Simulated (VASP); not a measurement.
# LaAs (F-43m) in VASP: further runs, part 2 of 2

VASP 6.6.1. Earlier steps stand in the parts before.

## Step 3: Single point, r2SCAN (41.67 Å³/atom)

This run uses another cell than the first one, of 41.67 Å³/atom.

File POSCAR:

```
LaAs
1.0
    0.0000000000      3.4668177380      3.4668177380
    3.4668177380      0.0000000000      3.4668177380
    3.4668177380      3.4668177380      0.0000000000
La As
1 1
Direct
    0.0000000000      0.0000000000      0.0000000000
    0.2500000000      0.2500000000      0.2500000000
```

File INCAR.step1:

```
SYSTEM = LaAs
PREC = Accurate
ENCUT = 550
ISMEAR = 0
SIGMA = 0.01
LREAL = .False.
LASPH = .True.
NELM = 200
NBANDS = 15
GGA = PE
ALGO = Normal
EDIFF = 1E-5
LWAVE = .True.
LCHARG = .False.
GGA_COMPAT = .False.
LMAXMIX = 6
```

File INCAR.step2:

```
SYSTEM = LaAs
PREC = Accurate
ENCUT = 550
EDIFF = 1E-6
ISMEAR = 0
SIGMA = 0.01
LREAL = .False.
LASPH = .True.
NELM = 200
ALGO = Normal
ISIF = 2
LWAVE = .False.
LCHARG = .False.
METAGGA = R2SCAN
LMIXTAU = .True.
NBANDS = 15
ISTART = 1
GGA_COMPAT = .False.
LMAXMIX = 6
```

File KPOINTS:

```
regular mesh
0
Gamma
  6 6 6
  0 0 0
```

Potentials or basis: VASP PAW PBE potentials, release 64 (La, As).

Launch:

```console
$ cat potpaw_PBE.64/La/POTCAR potpaw_PBE.64/As/POTCAR > POTCAR
$ cp INCAR.step1 INCAR
$ mpirun -np 1 vasp_std > vasp.out
$ cp INCAR.step2 INCAR
$ mpirun -np 1 vasp_std > vasp.out
```

OUTCAR:

```text
SYSTEM = LaAs
   PREC = Accurate
   ENCUT = 550
   EDIFF = 1E-6
   ISMEAR = 0
   LREAL = .False.
   LASPH = .True.
   NELM = 200
   ISIF = 2
   METAGGA = R2SCAN
   ISTART = 1

 ion  position               nearest neighbor table
   1  0.000  0.000  0.000-   2 3.00   2 3.00   2 3.00   2 3.00
   2  0.250  0.250  0.250-   1 3.00   1 3.00   1 3.00   1 3.00

  LATTYP: Found a face centered cubic cell.
 ALAT       =     6.9336354760

  Lattice vectors:

 A1 = (   0.0000000000,   3.4668177380,   3.4668177380)
 A2 = (   3.4668177380,   0.0000000000,   3.4668177380)
 A3 = (   3.4668177380,   3.4668177380,   0.0000000000)

Analysis of symmetry for initial positions (statically):
=====================================================================
 Subroutine PRICEL returns:
 Original cell was already a primitive cell.

 Routine SETGRP: Setting up the symmetry group for a
 face centered cubic supercell.

 Subroutine GETGRP returns: Found 24 space group operations
 (whereof 24 operations were pure point group operations)
 out of a pool of 48 trial point group operations.

The static configuration has the point symmetry T_d .

Analysis of symmetry for dynamics (positions and initial velocities):
=====================================================================
 Subroutine PRICEL returns:
 Original cell was already a primitive cell.

 Routine SETGRP: Setting up the symmetry group for a
 face centered cubic supercell.

 Subroutine GETGRP returns: Found 24 space group operations
 (whereof 24 operations were pure point group operations)
 out of a pool of 48 trial point group operations.

The dynamic configuration has the point symmetry T_d .

 Subroutine INISYM returns: Found 24 space group operations
 (whereof 24 operations are pure point group operations),
 and found     1 'primitive' translations

----------------------------------------------------------------------------------------

                                     Primitive cell

  volume of cell :      83.3342

  direct lattice vectors                    reciprocal lattice vectors
     0.000000000  3.466817738  3.466817738    -0.144224484  0.144224484  0.144224484
     3.466817738  0.000000000  3.466817738     0.144224484 -0.144224484  0.144224484
     3.466817738  3.466817738  0.000000000     0.144224484  0.144224484 -0.144224484

  length of vectors
     4.902820663  4.902820663  4.902820663     0.249804134  0.249804134  0.249804134

  position of ions in fractional coordinates (direct lattice)
     0.000000000  0.000000000  0.000000000
     0.250000000  0.250000000  0.250000000

  ion indices of the primitive-cell ions
   primitive index   ion index
                 1           1
                 2           2

----------------------------------------------------------------------------------------

 KPOINTS: regular mesh

Automatic generation of k-mesh.
 Grid dimensions read from file:
 generate k-points for:    6    6    6

 Generating k-lattice:

  Cartesian coordinates                     Fractional coordinates (reciprocal lattice)
[... 21 lines left out ...]
  0.166667  0.166667  0.000000      6.000000
  0.333333  0.166667  0.000000     24.000000
[... 8 lines left out ...]
 -0.333333  0.333333  0.166667     24.000000
 -0.333333  0.500000  0.166667     12.000000
   k-points           NKPTS =     16   k-points in BZ     NKDIM =     16   number of bands    NBANDS=     15
   number of dos      NEDOS =    301   number of ions     NIONS =      2
   total plane-waves  NPLWV =  64000
   dimension x,y,z NGX =    40 NGY =   40 NGZ =   40
   dimension x,y,z NGXF=    80 NGYF=   80 NGZF=   80
   ions per type =               1   1
   NGX,Y,Z   is equivalent  to a cutoff of  13.56, 13.56, 13.56 a.u.
   NGXF,Y,Z  is equivalent  to a cutoff of  27.13, 27.13, 27.13 a.u.
 SYSTEM =  LaAs
   PREC   = accura    normal or accurate (medium, high low for compatibility)
   ISTART =      1    job   : 0-new  1-cont  2-samecut
   ICHARG =      0    charge: 1-file 2-atom 10-const
   ISPIN  =      1    spin polarized calculation?
   LNONCOLLINEAR =      F non collinear calculations
   LSORBIT =      F    spin-orbit coupling
   LASPH  =      T    aspherical Exc in radial PAW
   ENCUT  =  550.0 eV  40.42 Ry    6.36 a.u.   9.38  9.38  9.38*2*pi/ulx,y,z
   NELM   =    200;   NELMIN=  2; NELMDL=  0     # of ELM steps
   EDIFF  = 0.1E-05   stopping-criterion for ELM
   LREAL  =      F    real-space projection
   EDIFFG = 0.1E-04   stopping-criterion for IOM
   NSW    =      0    number of steps for IOM
   IBRION =     -1    ionic relax: 0-MD 1-quasi-New 2-CG
   NFREE  =      0    steps in history (QN), initial steepest desc. (CG)
   ISIF   =      2    stress and relaxation
   ISYM   =      2    0-nonsym 1-usesym 2-fastsym
   POTIM  = 0.5000    time-step for ionic-motion
   TEBEG  =    0.0;   TEEND  =   0.0 temperature during run
   PSTRESS=    0.0 pullay stress
   NELECT =      16.0000    total number of electrons
   NUPDOWN=      -1.0000    fix difference up-down
   EMIN   =  10.00;   EMAX   =-10.00  energy-range for DOS
   EFERMI =   0.00;   METHOD = LEGACY
   ISMEAR =     0;   SIGMA  =   0.01  broadening in eV -4-tet -1-fermi 0-gaus
   EFERMI_NEDOS =   21; number of points for ismear=-14 and -15
   IALGO  =     38    algorithm
   IMIX   =      4    mixing-type and parameters
     AMIX     =   0.40;   BMIX     =  1.00
     AMIX_MAG =   1.60;   BMIX_MAG =  1.00
  volume/ion in A,a.u.               =      41.67       281.18
  Fermi-wavevector in a.u.,A,eV,Ry     =   0.944439  1.784731 12.135916  0.891965
  Thomas-Fermi vector in A             =   2.072244
   LORBIT       =      0    0 simple, 1 ext, 2 COOP (PROOUT), +10 PAW based schemes
   METAGGA = R2SCAN    functional components
   LHFCALC =     F    Hartree Fock is set to
   AEXX    =    0.0000 exact exchange contribution
   IVDW    =     0    specifies the selected vdW correction
   LEPSILON=     F    determine dielectric tensor
   LRPA    =     F    only Hartree local field effects (RPA)
 non-spin polarized calculation
 Gauss-broadening in eV      SIGMA  =   0.01
  energy-cutoff  :      550.00
  volume of cell :       83.33
 maximum number of plane-waves:      2457
 NGX is ok and might be reduce to    40
   NGX = 19   NGY = 19   NGZ = 19

 number of electron      16.0000000 magnetization

 Free energy of the ion-electron system (eV)
  ---------------------------------------------------
  ext. energy  EPLUGINS =         0.00000000
  ---------------------------------------------------
  free energy    TOTEN  =       -47.08198825 eV

  energy without entropy =      -47.08198825  energy(sigma->0) =      -47.08198825

 E-fermi :   2.7195     XC(G=0):  -8.2814

 val. band max:        2.6480789328   @ k =  -0.3333   0.5000   0.1667
 cond. band min:       4.3931138314   @ k =  -0.3333   0.5000   0.1667
 fundamental gap:      1.7450348986
 Fermi energy:         2.7195127616

 k-point     1 :       0.0000    0.0000    0.0000
  band No.  band energies     occupation
      1     -30.6555      2.00000
      2     -13.8516      2.00000
      3     -13.8516      2.00000
      4     -13.8516      2.00000
      5      -6.5472      2.00000
      6       1.5972      2.00000
      7       1.5972      2.00000
      8       1.5972      2.00000
      9       4.5819      0.00000
     10       5.6060      0.00000
     11       5.6060      0.00000
     12       5.6060      0.00000
     13       5.7507      0.00000
     14       5.7507      0.00000
[... 257 lines left out ...]
      2     -14.0555      2.00000
      3     -13.9315      2.00000
      4     -13.9127      2.00000
      5      -5.9718      2.00000
      6       1.3055      2.00000
      7       2.1458      2.00000
      8       2.6481      2.00000
      9       4.3931      0.00000
     10       5.4160      0.00000
     11       5.5413      0.00000
     12       5.6126      0.00000
     13       5.6602      0.00000
     14       5.7364      0.00000
     15       5.8100      0.00000

------------------------ aborting loop because EDIFF is reached ----------------------------------------

  FORCE on cell =-STRESS in cart. coord.  units (eV):
  Direction    XX          YY          ZZ          XY          YZ          ZX
  --------------------------------------------------------------------------------------
  -------------------------------------------------------------------------------------
  Total       -1.2358126     -1.2358126     -1.2358126      0.0000000     -0.0000000      0.0000000
  in kB      -23.7596577    -23.7596577    -23.7596577      0.0000000     -0.0000000      0.0000000
  external PRESSURE =     -23.7596577 kB  Pullay stress =       0.0000000 kB

 VOLUME and BASIS-vectors are now :
 -----------------------------------------------------------------------------
  energy-cutoff  :      550.00
  volume of cell :       83.33
      direct lattice vectors                 reciprocal lattice vectors
     0.000000000  3.466817738  3.466817738    -0.144224484  0.144224484  0.144224484
     3.466817738  0.000000000  3.466817738     0.144224484 -0.144224484  0.144224484
     3.466817738  3.466817738  0.000000000     0.144224484  0.144224484 -0.144224484

 POSITION                                       TOTAL-FORCE (eV/Angst)
 -----------------------------------------------------------------------------------
      0.00000      0.00000      0.00000         0.000000      0.000000      0.000000
      1.73341      1.73341      1.73341        -0.000000     -0.000000     -0.000000
 -----------------------------------------------------------------------------------
    total drift:                               -0.000000     -0.000000     -0.000000

  FREE ENERGIE OF THE ION-ELECTRON SYSTEM (eV)
  ---------------------------------------------------
  free  energy   TOTEN  =       -47.0819882453 eV

  energy  without entropy=      -47.0819882453  energy(sigma->0) =      -47.08198825
```

Wall time 2.1 min (1 thread of Intel Xeon (Emerald Rapids), shared host); peak memory 0.28 GiB.

What came out:

* Free energy: -47.0820 eV
* Pressure: -2.4 GPa
* Band gap on the k mesh: 1.75 eV

Caveat: the structure was generated, so it needn't be the stable form of LaAs; the PAW data sets were made with another functional, which shifts forces and pressure a little; spin-orbit coupling is left out, which moves the levels of the heavy elements. A k mesh can miss the band edges.
